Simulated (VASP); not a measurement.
# GeI (chair sheet) in VASP: density of states with PBE

Aim: the density of states of GeI (chair sheet) with PBE.

All numbers are computed with VASP 6.6.1; they aren't measurements. Logs are shortened: lines on timing, memory, paths and dates and some standing lists are left out, and cuts for length are marked.

## Step 1: The structure

The cell holds a slab with vacuum, 4 atoms: a = 4.301 Å, b = 4.301 Å, c = 21.810 Å, α = 90.00°, β = 90.00°, γ = 120.00°.

## Step 2: Density of states, PBE

Contents of POSCAR:

```
GeI
1.0
    4.3010399613      0.0000000000      0.0000000000
   -2.1505199806      3.7248098692      0.0000000000
    0.0000000000      0.0000000000     21.8096000000
Ge I
2 2
Direct
    0.3333333333      0.6666666667      0.4842334199
    0.6666666667      0.3333333333      0.5157665801
    0.3333333333      0.6666666667      0.3668108650
    0.6666666667      0.3333333333      0.6331891350
```

Contents of INCAR.step1:

```
ALGO = Fast
DIPOL = 0.5 0.5 0.500
EDIFF = 1E-6
ENCUT = 520
GGA = PE
IDIPOL = 3
ISIF = 2
ISMEAR = -1
LASPH = T
LCHARG = T
LDIPOL = T
LREAL = F
LWAVE = F
NBANDS = 29
NELM = 100
PREC = Accurate
SIGMA = 0.03
```

Contents of KPOINTS.step1:

```
k-points
0
Gamma
  12 12 1
```

Contents of INCAR.step2:

```
ALGO = Fast
DIPOL = 0.5 0.5 0.500
EDIFF = 1E-6
ENCUT = 520
GGA = PE
ICHARG = 11
IDIPOL = 3
ISIF = 2
ISMEAR = -5
LASPH = T
LCHARG = F
LDIPOL = T
LORBIT = 11
LREAL = F
LWAVE = F
NEDOS = 2001
NELM = 100
PREC = Accurate
SIGMA = 0.03
```

Contents of KPOINTS.step2:

```
k-points
0
Gamma
  18 18 1
```

Potentials or basis: VASP PAW PBE potentials, release 64 (Ge_d, I).

Started as:

```sh
$ cat potpaw_PBE.64/Ge_d/POTCAR potpaw_PBE.64/I/POTCAR > POTCAR
$ cp INCAR.step1 INCAR
$ cp KPOINTS.step1 KPOINTS
$ mpirun -np 1 vasp_std > vasp.out
$ cp INCAR.step2 INCAR
$ cp KPOINTS.step2 KPOINTS
$ mpirun -np 1 vasp_std > vasp.out
```

OUTCAR:

```text
EDIFF = 1E-6
   ENCUT = 520
   GGA = PE
   ICHARG = 11
   ISIF = 2
   ISMEAR = -5
   LASPH = T
   LORBIT = 11
   LREAL = F
   NELM = 100
   PREC = Accurate

 ion  position               nearest neighbor table
   1  0.333  0.667  0.484-   3 2.56   2 2.58   2 2.58   2 2.58
   2  0.667  0.333  0.516-   4 2.56   1 2.58   1 2.58   1 2.58
   3  0.333  0.667  0.367-   1 2.56
   4  0.667  0.333  0.633-   2 2.56

  LATTYP: Found a hexagonal cell.
 ALAT       =     4.3010399613
 C/A-ratio  =     5.0707736260

  Lattice vectors:

 A1 = (   4.3010399613,   0.0000000000,   0.0000000000)
 A2 = (  -2.1505199806,   3.7248098692,   0.0000000000)
 A3 = (   0.0000000000,   0.0000000000,  21.8096000000)

Analysis of symmetry for initial positions (statically):
=====================================================================
 Subroutine PRICEL returns:
 Original cell was already a primitive cell.

 Routine SETGRP: Setting up the symmetry group for a
 hexagonal supercell.

 Subroutine GETGRP returns: Found 12 space group operations
 (whereof 12 operations were pure point group operations)
 out of a pool of 24 trial point group operations.

The static configuration has the point symmetry D_3d.

Analysis of symmetry for dynamics (positions and initial velocities):
=====================================================================
 Subroutine PRICEL returns:
 Original cell was already a primitive cell.

 Routine SETGRP: Setting up the symmetry group for a
 hexagonal supercell.

 Subroutine GETGRP returns: Found 12 space group operations
 (whereof 12 operations were pure point group operations)
 out of a pool of 24 trial point group operations.

The dynamic configuration has the point symmetry D_3d.

 Subroutine INISYM returns: Found 12 space group operations
 (whereof 12 operations are pure point group operations),
 and found     1 'primitive' translations

----------------------------------------------------------------------------------------

                                     Primitive cell

  volume of cell :     349.4019

  direct lattice vectors                    reciprocal lattice vectors
     4.301039961  0.000000000  0.000000000     0.232501909  0.134235040  0.000000000
    -2.150519981  3.724809869  0.000000000     0.000000000  0.268470079  0.000000000
[... 106 lines left out ...]
   ISMEAR =    -5;   SIGMA  =   0.03  broadening in eV -4-tet -1-fermi 0-gaus
   EFERMI_NEDOS =   21; number of points for ismear=-14 and -15
   IALGO  =     68    algorithm
   IMIX   =      4    mixing-type and parameters
     AMIX     =   0.40;   BMIX     =  1.00
     AMIX_MAG =   1.60;   BMIX_MAG =  1.00
  volume/ion in A,a.u.               =      87.35       589.47
  Fermi-wavevector in a.u.,A,eV,Ry     =   0.807947  1.526798  8.881587  0.652778
  Thomas-Fermi vector in A             =   1.916661
   LORBIT       =     11    0 simple, 1 ext, 2 COOP (PROOUT), +10 PAW based schemes
   GGA     = PE    functional components
   LHFCALC =     F    Hartree Fock is set to
   AEXX    =    0.0000 exact exchange contribution
   IVDW    =     0    specifies the selected vdW correction
   LEPSILON=     F    determine dielectric tensor
   LRPA    =     F    only Hartree local field effects (RPA)
 non-spin polarized calculation
 RMM-DIIS sequential band-by-band and
 Fermi weights with tetrahedron method with Bloechl corrections
  energy-cutoff  :      520.00
  volume of cell :      349.40
 maximum number of plane-waves:      9435
 NGX is ok and might be reduce to    32

 number of electron      41.9999984 magnetization

 dipolmoment           0.000000      0.000000     -0.000000 electrons x Angstroem

 Free energy of the ion-electron system (eV)
  ---------------------------------------------------
  ext. energy  EPLUGINS =         0.00000000
  ---------------------------------------------------
  free energy    TOTEN  =       -12.66791327 eV

  energy without entropy =      -12.66791327  energy(sigma->0) =      -12.66791327

 E-fermi :  -1.8482     XC(G=0):  -3.8108

 val. band max:       -1.8481949694   @ k =   0.0000   0.0000   0.0000
 cond. band min:      -1.8481327342   @ k =   0.0000   0.0000   0.0000
 fundamental gap:      0.0000622352
 Fermi energy:        -1.8481775346

 k-point     1 :       0.0000    0.0000    0.0000
  band No.  band energies     occupation
      1     -26.7654      2.00000
      2     -26.7654      2.00000
      3     -26.7560      2.00000
      4     -26.7361      2.00000
      5     -26.7361      2.00000
      6     -26.7048      2.00000
[... 661 lines left out ...]
     24       1.0592      0.00000
     25       3.5607      0.00000

 [... further k-points ...]

------------------------ aborting loop because EDIFF is reached ----------------------------------------

 vacuum level on the upper side and lower side of the slab       (xc-potential included)        -0.127        -0.127

  FORCE on cell =-STRESS in cart. coord.  units (eV):
  Direction    XX          YY          ZZ          XY          YZ          ZX
  --------------------------------------------------------------------------------------
  -------------------------------------------------------------------------------------
  Total       -0.0557880     -0.0557880     -0.0627763     -0.0000000      0.0000000      0.0000000
  in kB       -0.2558152     -0.2558152     -0.2878599     -0.0000000      0.0000000      0.0000000
  external PRESSURE =      -0.2664968 kB  Pullay stress =       0.0000000 kB

 VOLUME and BASIS-vectors are now :
 -----------------------------------------------------------------------------
  energy-cutoff  :      520.00
  volume of cell :      349.40
      direct lattice vectors                 reciprocal lattice vectors
     4.301039961  0.000000000  0.000000000     0.232501909  0.134235040  0.000000000
    -2.150519981  3.724809869  0.000000000     0.000000000  0.268470079  0.000000000
     0.000000000  0.000000000 21.809600000     0.000000000  0.000000000  0.045851368

 POSITION                                       TOTAL-FORCE (eV/Angst)
 -----------------------------------------------------------------------------------
     -0.00000      2.48321     10.56094         0.000000      0.000000      0.000296
      2.15052      1.24160     11.24866        -0.000000     -0.000000     -0.000296
     -0.00000      2.48321      8.00000         0.000000      0.000000     -0.003257
      2.15052      1.24160     13.80960         0.000000      0.000000      0.003257
 -----------------------------------------------------------------------------------
    total drift:                                0.000000      0.000000      0.000000

  FREE ENERGIE OF THE ION-ELECTRON SYSTEM (eV)
  ---------------------------------------------------
  free  energy   TOTEN  =       -12.6679132675 eV

  energy  without entropy=      -12.6679132675  energy(sigma->0) =      -12.66791327

 vacuum level on the upper side and lower side of the slab         3.080         3.080

 total charge

# of ion       s       p       d       tot
------------------------------------------
    1        1.168   1.072  10.023  12.262
    2        1.168   1.072  10.023  12.262
    3        1.517   2.756   0.017   4.290
    4        1.517   2.756   0.017   4.290
--------------------------------------------------
tot          5.370   7.655  20.079  33.104
```

OSZICAR.step1:

```text
N       E                     dE             d eps       ncg     rms          rms(c)
DAV:   1     0.337266890371E+03    0.33727E+03   -0.19080E+04  1271   0.163E+03
DAV:   2     0.371458312530E+02   -0.30012E+03   -0.29069E+03  1292   0.353E+02
DAV:   3    -0.106763264671E+02   -0.47822E+02   -0.47329E+02  1628   0.141E+02
[... 13 lines left out ...]
RMM:  17    -0.126680633599E+02   -0.23767E-05   -0.14329E-06  1093   0.734E-03    0.290E-03
RMM:  18    -0.126680991883E+02   -0.35828E-04   -0.27375E-06  1196   0.886E-03    0.119E-03
RMM:  19    -0.126681118828E+02   -0.12695E-04   -0.73470E-07   992   0.464E-03    0.168E-03
RMM:  20    -0.126681261771E+02   -0.14294E-04   -0.92007E-07  1036   0.505E-03    0.120E-03
RMM:  21    -0.126681291847E+02   -0.30076E-05   -0.27292E-07   991   0.411E-03    0.597E-04
RMM:  22    -0.126681295707E+02   -0.38598E-06   -0.32043E-07   890   0.460E-03
   1 F= -.12668130E+02 E0= -.12667562E+02  d E =-.113423E-02
```

Wall time 5.1 min (1 thread of Intel Xeon 6975P-C (Granite Rapids), shared host); peak memory 0.56 GiB.

What came out:

```
Valence electrons inside the program's atomic spheres : Ge 12.26; I 4.29
```

States per cell in windows of 0.5 eV (zero at the Fermi level; states under -8 eV left out):
```
from (eV)  total  I3_p  I4_p  Ge1_p  Ge2_p  Ge1_s  Ge2_s
     -8.0   0.50  0.01  0.01   0.02   0.02   0.12   0.12
     -7.5   0.45  0.01  0.01   0.02   0.02   0.11   0.11
     -7.0   0.33  0.01  0.01   0.01   0.01   0.08   0.08
     -6.5   0.30  0.02  0.02   0.01   0.01   0.07   0.07
     -6.0   0.38  0.03  0.03   0.02   0.02   0.07   0.07
     -5.5   0.00  0.00  0.00   0.00   0.00   0.00   0.00
     -5.0   0.00  0.00  0.00   0.00   0.00   0.00   0.00
     -4.5   0.00  0.00  0.00   0.00   0.00   0.00   0.00
     -4.0   1.25  0.13  0.13   0.16   0.16   0.00   0.00
     -3.5   2.22  0.32  0.32   0.23   0.23   0.01   0.01
     -3.0   1.94  0.28  0.28   0.23   0.23   0.01   0.01
     -2.5   2.79  0.55  0.55   0.13   0.13   0.02   0.02
     -2.0   1.81  0.40  0.40   0.05   0.05   0.01   0.01
     -1.5   2.26  0.58  0.58   0.03   0.03   0.01   0.01
     -1.0   1.34  0.31  0.31   0.06   0.06   0.02   0.02
     -0.5   0.59  0.13  0.13   0.05   0.05   0.00   0.00
      0.0   0.09  0.01  0.01   0.01   0.01   0.01   0.01
      0.5   0.56  0.02  0.02   0.06   0.06   0.06   0.06
      1.0   0.60  0.03  0.03   0.07   0.07   0.06   0.06
      1.5   0.72  0.06  0.06   0.07   0.07   0.04   0.04
      2.0   1.15  0.11  0.11   0.12   0.12   0.03   0.03
      2.5   1.40  0.08  0.08   0.16   0.16   0.03   0.03
      3.0   1.27  0.04  0.04   0.18   0.18   0.03   0.03
      3.5   0.25  0.00  0.00   0.04   0.04   0.00   0.00
      4.0   0.59  0.01  0.01   0.08   0.08   0.00   0.00
      4.5   0.73  0.01  0.01   0.09   0.09   0.00   0.00
      5.0   0.47  0.01  0.01   0.04   0.04   0.00   0.00
      5.5   0.00  0.00  0.00   0.00   0.00   0.00   0.00
```

Caveat: tetrahedron occupations give inexact forces and stress in metals.
